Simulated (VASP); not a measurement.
```yaml
crystal:
  lattice:
    - [0.00000, 2.02927, 2.02927]
    - [2.02927, 0.00000, 2.02927]
    - [2.02927, 2.02927, 0.00000]
  atoms:
    - { symbol: Al, position: [0.00000, 0.00000, 0.00000] }
```

Calculation: LDA (Ceperley-Alder, Perdew-Zunger), VASP's LDA PAW potentials (set 64) (plane waves; VASP). Run with 520 eV cut-off, 16×16×16 Γ-centred mesh, first-order Methfessel-Paxton smearing of 0.10 eV, potentials Al.

The job: Al (fcc), 1 atom, LDA, static run, 520 eV, 16×16×16 Γ-centred mesh. Roughly how much core time does it take on a busy server core?

About 7 core-seconds (one run on a shared machine, a rough figure). It had 145 irreducible k-points, 5 bands, up to 464 plane waves and 10 electronic steps.

The compound is Al in the fcc structure. This cell is one point of a volume scan, at 1.06 of the reference volume.
